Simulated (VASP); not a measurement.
Level of theory: PBEsol GGA, VASP's PBE PAW potentials (set 64) (plane waves; VASP).

VASP input:

### POSCAR
```
ZrSe2
1.0
  3.7498000178   0.0000000000   0.0000000000
 -1.8749000089   3.2474216094   0.0000000000
  0.0000000000   0.0000000000   6.2400086179
Zr Se
1 2
direct
  0.0000000000   1.0000000000   0.0000000000
  0.3333330000   0.6666670000   0.2524240049
  0.6666670000   0.3333330000   0.7475759951
```

**KPOINTS**
```
Automatic mesh
0
gamma
 6 6 3
```

### INCAR
```
SYSTEM  =  ZrSe2
PREC  =  Accurate; ENCUT  =  400; LREAL  =  .False.
LASPH  =  .True.
EDIFF  =  1E-6; NELM  =  100; ALGO  =  Normal
LMAXMIX  =  4
ISMEAR  =  0; SIGMA  =  0.05
GGA  =  PS
IBRION  =  2; NSW  =  60; ISIF  =  3
EDIFFG  =  -0.02
LWAVE  =  .False.; LCHARG  =  .False.
```

POTCAR, in this order: Zr_sv Se (PBE.64 set). Program: vasp_std.

The run wrote:

File OUTCAR:
```
 ion  position               nearest neighbor table
   1  0.000  0.000  0.000-   2 2.68   3 2.68   2 2.68   3 2.68   3 2.68   2 2.68
   2  0.333  0.667  0.252-   1 2.68   1 2.68   1 2.68
   3  0.667  0.333  0.748-   1 2.68   1 2.68   1 2.68
  LATTYP: Found a hexagonal cell.
 ALAT       =     3.7498000178
 C/A-ratio  =     1.6640910417
 Subroutine PRICEL returns:
 Original cell was already a primitive cell.
 Subroutine GETGRP returns: Found 12 space group operations
The static configuration has the point symmetry D_3d.
The dynamic configuration has the point symmetry D_3d.
 Subroutine INISYM returns: Found 12 space group operations
 Subroutine IBZKPT returns following result:
 Found     17 irreducible k-points:

 Following reciprocal coordinates:
            Coordinates               Weight
  0.000000  0.000000  0.000000      1.000000
  0.166667  0.000000  0.000000      6.000000
  0.333333 -0.000000  0.000000      6.000000
  0.500000 -0.000000  0.000000      3.000000
  0.166667  0.166667  0.000000      6.000000
  0.333333  0.166667  0.000000     12.000000
  0.333333  0.333333  0.000000      2.000000
  0.000000  0.000000  0.333333      2.000000
  0.166667  0.000000  0.333333      6.000000
  0.000000  0.166667  0.333333      6.000000
  0.333333 -0.000000  0.333333      6.000000
  0.000000  0.333333  0.333333      6.000000
  0.500000 -0.000000  0.333333      6.000000
  0.166667  0.166667  0.333333     12.000000
  0.333333  0.166667  0.333333     12.000000
 -0.166667  0.500000  0.333333     12.000000
  0.333333  0.333333  0.333333      4.000000
   k-points           NKPTS =     17   k-points in BZ     NKDIM =     17   number of bands    NBANDS=     16
   number of dos      NEDOS =    301   number of ions     NIONS =      3
   total plane-waves  NPLWV =  24192
   dimension x,y,z NGX =    24 NGY =   24 NGZ =   42
   dimension x,y,z NGXF=    48 NGYF=   48 NGZF=   84
...
```

**OSZICAR**
```
...
DAV:  10    -0.207868863081E+02   -0.11614E-03   -0.95025E-04   864   0.243E-01    0.774E-02
DAV:  11    -0.207868656720E+02    0.20636E-04   -0.52317E-05   656   0.528E-02    0.224E-02
DAV:  12    -0.207868719747E+02   -0.63027E-05   -0.27629E-05   656   0.329E-02    0.741E-03
DAV:  13    -0.207868722394E+02   -0.26464E-06   -0.64375E-07   488   0.491E-03
   1 F= -.20786872E+02 E0= -.20786872E+02  d E =-.207869E+02
       N       E                     dE             d eps       ncg     rms          rms(c)
DAV:   1    -0.207895172354E+02   -0.26453E-02   -0.82713E-02   600   0.248E+00    0.402E-01
DAV:   2    -0.207877110387E+02    0.18062E-02   -0.57748E-03   600   0.699E-01    0.138E-01
DAV:   3    -0.207872792165E+02    0.43182E-03   -0.18223E-03   808   0.287E-01    0.607E-02
DAV:   4    -0.207873113018E+02   -0.32085E-04   -0.98094E-05   808   0.535E-02    0.374E-02
DAV:   5    -0.207873401255E+02   -0.28824E-04   -0.95224E-05   872   0.494E-02    0.839E-03
DAV:   6    -0.207873415720E+02   -0.14465E-05   -0.27106E-06   616   0.120E-02    0.380E-03
DAV:   7    -0.207873421783E+02   -0.60625E-06   -0.42046E-07   312   0.517E-03
   2 F= -.20787342E+02 E0= -.20787341E+02  d E =-.469939E-03
       N       E                     dE             d eps       ncg     rms          rms(c)
DAV:   1    -0.207890997528E+02   -0.17582E-02   -0.61929E-02   600   0.214E+00    0.349E-01
DAV:   2    -0.207877490366E+02    0.13507E-02   -0.43293E-03   592   0.605E-01    0.119E-01
DAV:   3    -0.207874257715E+02    0.32327E-03   -0.13589E-03   816   0.248E-01    0.525E-02
DAV:   4    -0.207874500806E+02   -0.24309E-04   -0.72420E-05   800   0.463E-02    0.324E-02
DAV:   5    -0.207874722742E+02   -0.22194E-04   -0.71471E-05   912   0.428E-02    0.741E-03
DAV:   6    -0.207874734309E+02   -0.11568E-05   -0.17915E-06   568   0.103E-02    0.330E-03
DAV:   7    -0.207874739337E+02   -0.50277E-06   -0.29985E-07   296   0.455E-03
   3 F= -.20787474E+02 E0= -.20787471E+02  d E =-.601694E-03
       N       E                     dE             d eps       ncg     rms          rms(c)
DAV:   1    -0.207877491093E+02   -0.27568E-03   -0.80973E-03   544   0.583E-01    0.474E-02
DAV:   2    -0.207877174368E+02    0.31673E-04   -0.38860E-04   608   0.147E-01    0.236E-02
DAV:   3    -0.207877067655E+02    0.10671E-04   -0.34419E-05   840   0.390E-02    0.143E-02
DAV:   4    -0.207877064292E+02    0.33628E-06   -0.44880E-06   568   0.115E-02
   4 F= -.20787706E+02 E0= -.20787703E+02  d E =-.232495E-03
       N       E                     dE             d eps       ncg     rms          rms(c)
DAV:   1    -0.207885928118E+02   -0.88605E-03   -0.72341E-02   544   0.174E+00    0.141E-01
DAV:   2    -0.207883134822E+02    0.27933E-03   -0.34414E-03   624   0.438E-01    0.700E-02
DAV:   3    -0.207882214777E+02    0.92005E-04   -0.31473E-04   832   0.117E-01    0.435E-02
DAV:   4    -0.207882185904E+02    0.28873E-05   -0.41566E-05   872   0.335E-02    0.262E-02
DAV:   5    -0.207882234556E+02   -0.48653E-05   -0.27490E-05   840   0.305E-02    0.136E-02
DAV:   6    -0.207882246900E+02   -0.12343E-05   -0.31694E-06   568   0.129E-02    0.290E-03
DAV:   7    -0.207882249848E+02   -0.29481E-06   -0.27269E-07   272   0.414E-03
   5 F= -.20788225E+02 E0= -.20788218E+02  d E =-.751051E-03
       N       E                     dE             d eps       ncg     rms          rms(c)
DAV:   1    -0.207899615166E+02   -0.17368E-02   -0.29177E-01   544   0.350E+00    0.285E-01
DAV:   2    -0.207888217380E+02    0.11398E-02   -0.13995E-02   624   0.883E-01    0.141E-01
DAV:   3    -0.207884471745E+02    0.37456E-03   -0.12815E-03   832   0.237E-01    0.846E-02
DAV:   4    -0.207884326386E+02    0.14536E-04   -0.16472E-04   856   0.672E-02    0.511E-02
DAV:   5    -0.207884486952E+02   -0.16057E-04   -0.10574E-04   840   0.598E-02    0.267E-02
DAV:   6    -0.207884519402E+02   -0.32450E-05   -0.13047E-05   664   0.256E-02    0.575E-03
DAV:   7    -0.207884526745E+02   -0.73435E-06   -0.78050E-07   312   0.692E-03
   6 F= -.20788453E+02 E0= -.20788427E+02  d E =-.978741E-03
       N       E                     dE             d eps       ncg     rms          rms(c)
DAV:   1    -0.207886128350E+02   -0.16089E-03   -0.22812E-02   544   0.980E-01    0.805E-02
DAV:   2    -0.207885285164E+02    0.84319E-04   -0.11021E-03   616   0.248E-01    0.404E-02
DAV:   3    -0.207885001950E+02    0.28321E-04   -0.95482E-05   832   0.650E-02    0.240E-02
DAV:   4    -0.207884980023E+02    0.21926E-05   -0.13829E-05   832   0.198E-02    0.143E-02
DAV:   5    -0.207884983632E+02   -0.36082E-06   -0.80272E-06   840   0.163E-02
   7 F= -.20788498E+02 E0= -.20788480E+02  d E =-.102443E-02
       N       E                     dE             d eps       ncg     rms          rms(c)
DAV:   1    -0.207898096621E+02   -0.13117E-02   -0.59718E-02   544   0.184E+00    0.186E-01
DAV:   2    -0.207890325228E+02    0.77714E-03   -0.46785E-03   600   0.497E-01    0.845E-02
DAV:   3    -0.207888902309E+02    0.14229E-03   -0.33382E-04   792   0.119E-01    0.394E-02
DAV:   4    -0.207888701625E+02    0.20068E-04   -0.10422E-04   848   0.598E-02    0.217E-02
DAV:   5    -0.207888752135E+02   -0.50510E-05   -0.20747E-05   888   0.249E-02    0.109E-02
DAV:   6    -0.207888759815E+02   -0.76798E-06   -0.49830E-06   576   0.142E-02
   8 F= -.20788876E+02 E0= -.20788859E+02  d E =-.377618E-03
       N       E                     dE             d eps       ncg     rms          rms(c)
DAV:   1    -0.207980436526E+02   -0.91684E-02   -0.54123E-01   544   0.553E+00    0.556E-01
DAV:   2    -0.207910441925E+02    0.69995E-02   -0.41622E-02   600   0.149E+00    0.252E-01
DAV:   3    -0.207897760500E+02    0.12681E-02   -0.31134E-03   808   0.364E-01    0.118E-01
DAV:   4    -0.207896074611E+02    0.16859E-03   -0.87149E-04   856   0.172E-01    0.659E-02
DAV:   5    -0.207896442114E+02   -0.36750E-04   -0.20331E-04   872   0.790E-02    0.334E-02
DAV:   6    -0.207896459439E+02   -0.17324E-05   -0.45360E-05   640   0.434E-02    0.550E-03
DAV:   7    -0.207896467109E+02   -0.76705E-06   -0.50750E-06   640   0.137E-02
   9 F= -.20789647E+02 E0= -.20789635E+02  d E =-.114835E-02
       N       E                     dE             d eps       ncg     rms          rms(c)
DAV:   1    -0.208234794132E+02   -0.33833E-01   -0.21923E+00   544   0.112E+01    0.112E+00
DAV:   2    -0.207952111415E+02    0.28268E-01   -0.16540E-01   600   0.298E+00    0.507E-01
DAV:   3    -0.207900823687E+02    0.51288E-02   -0.13092E-02   808   0.750E-01    0.234E-01
DAV:   4    -0.207894634979E+02    0.61887E-03   -0.32918E-03   864   0.334E-01    0.133E-01
DAV:   5    -0.207896013079E+02   -0.13781E-03   -0.86475E-04   864   0.165E-01    0.686E-02
DAV:   6    -0.207896011245E+02    0.18339E-06   -0.18934E-04   640   0.893E-02    0.123E-02
DAV:   7    -0.207896036282E+02   -0.25037E-05   -0.20116E-05   736   0.276E-02    0.624E-03
DAV:   8    -0.207896036611E+02   -0.32953E-07   -0.52561E-07   344   0.623E-03
  10 F= -.20789604E+02 E0= -.20789565E+02  d E =-.110530E-02
       N       E                     dE             d eps       ncg     rms          rms(c)
DAV:   1    -0.207989533565E+02   -0.93497E-02   -0.58962E-01   544   0.580E+00    0.586E-01
DAV:   2    -0.207915217337E+02    0.74316E-02   -0.46548E-02   616   0.158E+00    0.268E-01
DAV:   3    -0.207901159914E+02    0.14057E-02   -0.31145E-03   784   0.367E-01    0.126E-01
DAV:   4    -0.207898942891E+02    0.22170E-03   -0.11592E-03   856   0.201E-01    0.707E-02
DAV:   5    -0.207899256699E+02   -0.31381E-04   -0.14464E-04   880   0.671E-02    0.313E-02
DAV:   6    -0.207899261187E+02   -0.44885E-06   -0.49002E-05   616   0.416E-02    0.471E-03
DAV:   7    -0.207899259096E+02    0.20912E-06   -0.64393E-06   792   0.159E-02
  11 F= -.20789926E+02 E0= -.20789914E+02  d E =-.142755E-02
```

File OUTCAR:
```
------------------------ aborting loop because EDIFF is reached ----------------------------------------
  FORCE on cell =-STRESS in cart. coord.  units (eV):
  Direction    XX          YY          ZZ          XY          YZ          ZX
  --------------------------------------------------------------------------------------
  Total        0.0195235      0.0195235     -0.0119883     -0.0000000     -0.0000000      0.0000000
  in kB        0.4219759      0.4219758     -0.2591114     -0.0000000     -0.0000000      0.0000000
  external PRESSURE =       0.1949468 kB  Pullay stress =       0.0000000 kB
  volume of cell :       74.13
      direct lattice vectors                 reciprocal lattice vectors
     3.739010963 -0.000000000  0.000000000     0.267450406  0.154412586 -0.000000000
    -1.869505481  3.238078018  0.000000000     0.000000000  0.308825172 -0.000000000
    -0.000000000  0.000000000  6.122610056    -0.000000000 -0.000000000  0.163329036
  FREE ENERGIE OF THE ION-ELECTRON SYSTEM (eV)
  ---------------------------------------------------
  free  energy   TOTEN  =       -20.7899259096 eV

  energy  without entropy=      -20.7899018318  energy(sigma->0) =      -20.78991387

 reached required accuracy - stopping structural energy minimisation
```
(Selected blocks of OUTCAR.)

### CONTCAR
```
ZrSe2
   1.00000000000000
     3.7390109627486474   -0.0000000000000000    0.0000000000000000
    -1.8695054813743237    3.2380780177227222    0.0000000000000000
    -0.0000000000000000    0.0000000000000000    6.1226100555379883
  Zr              Se
     1     2
Direct
     0.0000000000000000    0.0000000000000000    0.0000000000000000
     0.3333330000000032    0.6666669999999968    0.2587003267240149
     0.6666669999999968    0.3333330000000032    0.7412996732759851
```

Energy and stress use the plane-wave basis of the starting cell. Without a dispersion term in the relaxation, distances and binding between the weakly bound layers, chains or molecules are unreliable, and so is what depends on them.

The structure comes from a measured ZrSe2 entry (P-3m1) of the Crystallography Open Database, whose conditions weren't checked. This run relaxes it. Symmetry was kept, so distortions that lower it aren't found. The start is the result of an earlier pass.
